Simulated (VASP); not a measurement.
# TiSb (F-43m) in VASP: a series of runs, part 2 of 2

VASP 6.6.1. The steps go on from the part before.

### 3 Single point, PBE

The input, INCAR:

```
SYSTEM = TiSb
PREC = Accurate ; ENCUT = 500
EDIFF = 1E-6 ; ISMEAR = 0
SIGMA = 0.05 ; LREAL = .False.
LASPH = .True. ; NELM = 120
ALGO = Normal ; ISIF = 2
LWAVE = .False. ; LCHARG = .True.
GGA = PE ; LELF = .True.
LVHAR = .True. ; NBANDS = 16
GGA_COMPAT = .False.
```

The input, KPOINTS:

```
Automatic mesh
0
Gamma
  10 10 10
  0 0 0
```

The input, POSCAR:

```
TiSb
1.0
    0.0000000000      3.1300470593      3.1300470593
    3.1300470593      0.0000000000      3.1300470593
    3.1300470593      3.1300470593      0.0000000000
Ti Sb
1 1
Direct
    0.0000000000      0.0000000000      0.0000000000
    0.2500000000      0.2500000000      0.2500000000
```

Potentials or basis: VASP PAW PBE potentials, release 64 (Ti_sv, Sb).

Started as:

```bash
$ cat potpaw_PBE.64/Ti_sv/POTCAR potpaw_PBE.64/Sb/POTCAR > POTCAR
$ mpirun -np 1 vasp_std > vasp.out
```

OUTCAR:

```text
SYSTEM = TiSb
   PREC = Accurate
   ENCUT = 500
   EDIFF = 1E-6
   ISMEAR = 0
   LREAL = .False.
   LASPH = .True.
   NELM = 120
   ISIF = 2
   GGA = PE

 ion  position               nearest neighbor table
   1  0.000  0.000  0.000-   2 2.71   2 2.71   2 2.71   2 2.71
   2  0.250  0.250  0.250-   1 2.71   1 2.71   1 2.71   1 2.71

  LATTYP: Found a face centered cubic cell.
 ALAT       =     6.2600941186

  Lattice vectors:

 A1 = (   0.0000000000,   3.1300470593,   3.1300470593)
 A2 = (   3.1300470593,   0.0000000000,   3.1300470593)
 A3 = (   3.1300470593,   3.1300470593,   0.0000000000)

Analysis of symmetry for initial positions (statically):
=====================================================================
 Subroutine PRICEL returns:
 Original cell was already a primitive cell.

 Routine SETGRP: Setting up the symmetry group for a
 face centered cubic supercell.

 Subroutine GETGRP returns: Found 24 space group operations
 (whereof 24 operations were pure point group operations)
 out of a pool of 48 trial point group operations.

[... 156 lines left out ...]
  ext. energy  EPLUGINS =         0.00000000
  ---------------------------------------------------
  free energy    TOTEN  =       -11.46479094 eV

  energy without entropy =      -11.46203869  energy(sigma->0) =      -11.46341482

 E-fermi :   4.9512     XC(G=0):  -8.9730

 val. band max:        4.9480916308   @ k =  -0.3000   0.3000   0.0000
 cond. band min:       4.9615137063   @ k =   0.2000   0.2000   0.0000
 fundamental gap:      0.0134220754
 Fermi energy:         4.9512461971

 k-point     1 :       0.0000    0.0000    0.0000
  band No.  band energies     occupation
      1     -52.7411      2.00000
      2     -28.9989      2.00000
      3     -28.9989      2.00000
      4     -28.9989      2.00000
      5      -4.9601      2.00000
      6       3.0003      2.00000
[... 433 lines left out ...]
      3     -29.0025      2.00000
      4     -29.0023      2.00000
      5      -4.0090      2.00000
      6       1.5949      2.00000
[... 8 lines left out ...]
     15      10.5014      0.00000
     16      13.6156      0.00000

 [... further k-points ...]
[... 5 lines left out ...]
  --------------------------------------------------------------------------------------
  -------------------------------------------------------------------------------------
  Total        0.0218578      0.0218578      0.0218578      0.0000000      0.0000000      0.0000000
  in kB        0.5709988      0.5709988      0.5709988      0.0000000      0.0000000      0.0000000
  external PRESSURE =       0.5709988 kB  Pullay stress =       0.0000000 kB

 VOLUME and BASIS-vectors are now :
 -----------------------------------------------------------------------------
  energy-cutoff  :      500.00
  volume of cell :       61.33
      direct lattice vectors                 reciprocal lattice vectors
     0.000000000  3.130047059  3.130047059    -0.159742007  0.159742007  0.159742007
     3.130047059  0.000000000  3.130047059     0.159742007 -0.159742007  0.159742007
     3.130047059  3.130047059  0.000000000     0.159742007  0.159742007 -0.159742007

 POSITION                                       TOTAL-FORCE (eV/Angst)
 -----------------------------------------------------------------------------------
      0.00000      0.00000      0.00000        -0.000000     -0.000000      0.000000
      1.56502      1.56502      1.56502         0.000000      0.000000     -0.000000
 -----------------------------------------------------------------------------------
    total drift:                                0.000000      0.000000      0.000000

  FREE ENERGIE OF THE ION-ELECTRON SYSTEM (eV)
  ---------------------------------------------------
  free  energy   TOTEN  =       -11.4647909406 eV

  energy  without entropy=      -11.4620386917  energy(sigma->0) =      -11.46341482
```

OSZICAR:

```text
N       E                     dE             d eps       ncg     rms          rms(c)
DAV:   1     0.119340098630E+03    0.11934E+03   -0.72478E+03  1504   0.924E+02
DAV:   2    -0.542528337456E+01   -0.12477E+03   -0.12067E+03  1648   0.272E+02
DAV:   3    -0.134708110668E+02   -0.80455E+01   -0.79343E+01  2560   0.686E+01
DAV:   4    -0.136526225434E+02   -0.18181E+00   -0.18171E+00  1744   0.943E+00
DAV:   5    -0.136594630123E+02   -0.68405E-02   -0.68402E-02  2472   0.171E+00    0.915E+00
DAV:   6    -0.120052676875E+02    0.16542E+01   -0.11876E+01  1840   0.323E+01    0.678E+00
DAV:   7    -0.114961741920E+02    0.50909E+00   -0.29690E+00  1520   0.184E+01    0.293E+00
DAV:   8    -0.115260940313E+02   -0.29920E-01   -0.46349E-01  1880   0.689E+00    0.180E+00
DAV:   9    -0.114655026357E+02    0.60591E-01   -0.11620E-01  1664   0.380E+00    0.356E-01
DAV:  10    -0.114649574731E+02    0.54516E-03   -0.74368E-03  2008   0.565E-01    0.287E-01
DAV:  11    -0.114654681247E+02   -0.51065E-03   -0.60842E-04  1856   0.280E-01    0.232E-01
DAV:  12    -0.114647904544E+02    0.67767E-03   -0.17066E-03  1896   0.412E-01    0.335E-02
DAV:  13    -0.114647910237E+02   -0.56932E-06   -0.61636E-05  1792   0.669E-02    0.978E-03
DAV:  14    -0.114647909406E+02    0.83125E-07   -0.26405E-06  2096   0.132E-02
   1 F= -.11464791E+02 E0= -.11463415E+02  d E =-.275225E-02
```

stdout:

```text
POSCAR found type information on POSCAR TiSb
 POSCAR found :  2 types and       2 ions
 scaLAPACK will be used
 LDA part: xc-table for (Slater+PW92), standard interpolation
 POSCAR, INCAR and KPOINTS ok, starting setup
 FFT: planning ... GRIDC
 FFT: planning ... GRID_SOFT
 FFT: planning ... GRID
 WAVECAR not read
 entering main loop
```

Run time: 58 s. Hardware: 1 thread of AMD EPYC 7R13, shared host; peak memory 0.17 GiB.

What came out:

| Item | Value |
| --- | --- |
| Free energy | -11.4648 eV |
| Pressure | 0.1 GPa |

Levels at points of the mesh, in eV from the Fermi level:
```tsv
k point	band 5	band 6	band 7	band 8	band 9	band 10	band 11	band 12
(0.00, 0.00, 0.00)	-9.91	-1.95	-1.95	-1.95	0.30	0.30	3.18	4.02
(0.50, 0.00, 0.00)	-8.99	-3.71	-1.76	-1.76	0.41	0.41	0.44	2.37
(0.50, 0.50, 0.00)	-8.67	-3.69	-1.52	-1.52	-0.42	0.52	0.56	0.89
```

Caveat: spin-orbit coupling is left out, which moves the levels of the heavy elements.
